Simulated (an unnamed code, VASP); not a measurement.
# HfO2: VASP beside the unnamed code, part 3 of 3

Wanted: the spread between two codes on one cell, functional and k mesh. The cell is taken from a series of runs on this material, whose earlier steps may have relaxed, scaled, displaced or heated it; both programs get it as it stands.

VASP 6.6.1 and the unnamed code.

So far: VASP: zone-centre phonons, PBE, pair 1; the unnamed code: zone-centre phonons, PBE, pair 1; Side by side; VASP: zone-centre phonons, PBE, pair 2; the unnamed code: zone-centre phonons, PBE, pair 2; Comparison.

## Step 8: VASP: zone-centre phonons, PBE, pair 3

Level of this step: PBE; plane waves and PAW (Hf_pv, O) (VASP).

Second derivatives magnify differences that forces hide, and they need a tight electronic threshold.

INCAR reads:

```
SYSTEM = HfO2
PREC = Accurate
ENCUT = 600
EDIFF = 1E-08
NELM = 120
ISMEAR = 0
SIGMA = 0.01
LREAL = .FALSE.
ALGO = Normal
GGA = PE
NBANDS = 17
LASPH = .TRUE.
LORBIT = 11
LWAVE = .FALSE.
LCHARG = .FALSE.
ISIF = 2
IBRION = 8
GGA_COMPAT = .FALSE.
EFERMI = MIDGAP
NELMDL = -8
KPAR = 2
```

POSCAR reads:

```
HfO2
1.0
    3.3174309440      0.0000000000      0.0000000000
   -1.6587154720      2.8729794728      0.0000000000
    0.0000000000      0.0000000000     28.3080000000
Hf O
1 2
Direct
    0.0000000000      0.0000000000      0.3532570298
    0.3333333333      0.6666666667      0.3864581961
    0.6666666667      0.3333333333      0.3200558635
```

KPOINTS reads:

```
Automatic mesh
0
Gamma
9 9 1
0 0 0
```

Potentials, in the order of the species: Hf_pv and O (PBE family, release 64).

Started as:

```
> mpirun -np 2 vasp_std
```

Numbers of over 12 decimals in the logs are rounded to 6 here.

Output:

```text
[... set-up lines as in an earlier step ...]
 entering main loop
       N       E                     dE             d eps       ncg     rms          rms(c)
DAV:   1     0.153230204614E+03    0.15323E+03   -0.10568E+04   504   0.106E+03
DAV:   2    -0.120700369547E+02   -0.16530E+03   -0.15690E+03   566   0.216E+02
DAV:   3    -0.352050686137E+02   -0.23135E+02   -0.23071E+02   488   0.863E+01
DAV:   4    -0.355975127387E+02   -0.39244E+00   -0.39155E+00   606   0.127E+01
[...]
DAV:  28    -0.297780269813E+02   -0.24403E-07    0.90879E-11   410   0.486E-05    0.301E-05
DAV:  29    -0.297780269917E+02   -0.10428E-07    0.15961E-10   384   0.361E-05    0.315E-06
DAV:  30    -0.297780269949E+02   -0.31655E-08    0.22769E-10   398   0.165E-05
   1 F= -.29778027E+02 E0= -.29778027E+02  d E =0.000000E+00
 Linear response reoptimize wavefunctions to high precision
DAV:   1    -0.297780269948E+02    0.12687E-09    0.22067E-10   408   0.829E-06
DAV:   2    -0.297780269948E+02   -0.21828E-10    0.22143E-10   416   0.210E-06
 Linear response DOF=           4
 Linear response progress:
[...]
RMM:  12    -0.363955984437E+00    0.30095E-07    0.35755E-08  2803   0.100E-04    0.336E-05
RMM:  13    -0.363956025604E+00   -0.41166E-07    0.17631E-07  2749   0.890E-05    0.192E-05
RMM:  14    -0.363956033926E+00   -0.83225E-08    0.90179E-08  2650   0.847E-05    0.525E-06
 first order change of Fermi-energy   0.39176E-04
 force on displaced ion       2 direction 1 :  -8.111   0.002   0.003
 Linear response progress:
  Degree of freedom:   4/  4
       N       E                     dE             d eps       ncg     rms          rms(c)
RMM:   1    -0.397205456456E+00   -0.39721E+00    0.28442E-01   922   0.372E+00
RMM:   2    -0.392290139306E+00    0.49153E-02   -0.82650E-03   670   0.579E-01    0.615E-01
RMM:   3    -0.392971183608E+00   -0.68104E-03   -0.14226E-03   702   0.209E-01    0.395E-01
RMM:   4    -0.394551457550E+00   -0.15803E-02   -0.12756E-03   678   0.211E-01    0.511E-02
[...]
RMM:  24    -0.393640230014E+00    0.65617E-09   -0.27430E-07   723   0.959E-05    0.597E-07
RMM:  25    -0.393640230009E+00    0.57622E-11   -0.22306E-07   719   0.955E-05    0.245E-07
RMM:  26    -0.393640229835E+00    0.17356E-09   -0.21988E-07   649   0.951E-05    0.748E-08
 first order change of Fermi-energy  -0.13979E+01
 force on displaced ion       2 direction 3 :  -0.000   0.000 -13.975
 Linear response finished
```

Parts of OUTCAR (step 8):

```text
  Total       -3.0246449     -3.0246449     -0.4408348      0.0000000      0.0000000      0.0000000
  in kB      -17.9614494    -17.9614494     -2.6178383      0.0000000      0.0000000      0.0000000
  external PRESSURE =     -12.8469124 kB  Pullay stress =       0.0000000 kB

 POSITION                                       TOTAL-FORCE (eV/Angst)
 -----------------------------------------------------------------------------------
      0.00000      0.00000     10.00000         0.000000      0.000000      0.000000
     -0.00000      1.91532     10.93986         0.000000     -0.000000     -0.189654
      1.65872      0.95766      9.06014        -0.000000      0.000000      0.189654
 -----------------------------------------------------------------------------------
    total drift:                                0.000000     -0.000000     -0.000040

[... 2 further parts left out ...]
```

## Step 9: unnamed code: zone-centre phonons, PBE, pair 3

The same cell, functional and mesh now go to the unnamed code, which takes its cutoff from its data sets.

The cell is taken from a series of runs on this material, whose earlier steps may have relaxed, scaled, displaced or heated it; both programs get it as it stands.

input.yaml reads:

```yaml
crystal:
  lattice:
    - [3.317430944, 0.0, 0.0]
    - [-1.658715472, 2.8729794728, 0.0]
    - [0.0, 0.0, 28.308]
  atoms:
    - { symbol: Hf, position: [0.0, 0.0, 0.3532570298] }
    - { symbol: O, position: [0.3333333333, 0.6666666667, 0.3864581961] }
    - { symbol: O, position: [0.6666666667, 0.3333333333, 0.3200558635] }
  periodic: [true, true, false]
kpoints:
  mp_grid: { grid: [9, 9, 1] }
hamiltonian:
  xc: pbe
  pseudopotentials: { kind: paw, paw: { folder: soft_1 } }
scf:
  occupations: { method: fixed }
output:
  eigenvalues: true
phonons:
  method: dfpt
```

Started as:

```
> dft run input.yaml --threads 4 --pin off --max-ram 16384MiB --backend cpu --events-out ev --progress --plain --runs-dir out
```

Output:

```text
[...]
Crystal: 3 atoms, lattice volume = 269.801 Å³
Basis set: ecut = 420 eV, 5375 PW (Γ), exchange–correlation on 48×48×384 points (8 copies of the dense FFT grid, shifted against one another)
Bands: 23, of which v1, the nominal top of the filled ones, is band 19 counted from 1 (18 counted from 0)
Symmetry: 12 space group operations
[...]
k-point 2: bands = [... 15 lower, -10.3751, -9.0785, -8.3954, -7.7778, -2.7144, -1.8361, -1.7323, -0.2197]
  k-point 24: bands = [... 15 lower, -10.1172, -8.9972, -8.8670, -7.7477, -2.4674, -1.9041, -1.3625, 0.9794]
[...]
ASR residual: 4.371e-5 → 0.000e0 eV/Å²; symmetrization residual: 3.805e-6 eV/Å²
[...]
ASR residual per site (eV/Å²): 3.15e-5 4.37e-5 4.34e-5
  Γ frequencies (cm⁻¹): 0.00 0.00 0.00 221.19 221.19 491.93 491.93 501.33 519.01
[...]
[key lines of the parts left out:]
SCF converged after 13 iterations
Free energy (F): -16861.798429 eV
Fermi energy:    -7.653232 eV
```

Run time: 37 s. Hardware: 4 threads of Arm Neoverse V1, shared host; peak memory 0.97 GiB.

## Step 10: Differences

What differs besides the data sets and the points named for the pairs above, as far as they apply: the data sets hold 38 valence electrons in the unnamed code (on its PAW soft_1 files) and 22 in VASP. Total energies have different zeros and are not compared.

The two programs side by side:

```
                  quantity  unnamed  VASP  difference
optical mode 1 to 2 (cm⁻¹)   221.2  214.5     +3.11 %
optical mode 3 to 4 (cm⁻¹)   491.9  486.5     +1.11 %
     optical mode 5 (cm⁻¹)   501.3  495.5     +1.18 %
     optical mode 6 (cm⁻¹)   519.0  516.6     +0.46 %
```

Modes are paired by rising frequency, not by their patterns, so a pair may set unlike modes beside each other; they are those without the splitting of longitudinal modes. Where the cell holds vacuum, a pressure given here is an average over it and none of the material.

## Step 11: What came out

```json
{"r.m.s. difference of the optical zone-centre modes, each program's sorted by frequency (zone-centre phonons, PBE, pair 1)": "4.9 cm⁻¹", "difference in optical mode 1 (zone-centre phonons, PBE, pair 1)": "+3.0 %", "r.m.s. difference of the optical zone-centre modes, each program's sorted by frequency (zone-centre phonons, PBE, pair 2)": "4.9 cm⁻¹", "difference in optical mode 1 (zone-centre phonons, PBE, pair 2)": "+2.8 %", "r.m.s. difference of the optical zone-centre modes, each program's sorted by frequency (zone-centre phonons, PBE, pair 3)": "5.6 cm⁻¹", "difference in optical mode 1 to 2 (zone-centre phonons, PBE, pair 3)": "+3.1 %"}
```

**Reading.** The r.m.s. difference of the optical zone-centre modes, each program's sorted by frequency is 4.9 cm⁻¹ (zone-centre phonons, PBE, pair 1). The data sets hold unlike numbers of valence electrons (38 in the unnamed code and 22 in VASP), so part of the differences may come from the potentials. Among the rows given in per cent, the largest difference of the zone-centre phonons, PBE, pair 1 pair is in optical mode 1, +3.0 %. Among the rows given in per cent, the largest difference of the zone-centre phonons, PBE, pair 2 pair is in optical mode 1, +2.8 %. Among the rows given in per cent, the largest difference of the zone-centre phonons, PBE, pair 3 pair is in optical mode 1 to 2, +3.1 %. How closely two codes agree says nothing of how well the functional describes the real material.

[Lines on the potential files, build, host, timing and source positions are cut from VASP's logs without a mark.]

[Logs are printed without paths, hosts, clocks, repeated set-up lines and the standing remarks that a program may print on its own settings, such as how far it seeks lower states.]

[Hosts, paths, dates, database ids (printed as entryN), source tags and the programs' standing remarks are cut or masked in the printed files.]

[VASP runs that did not converge can be left out without a line of their own.]
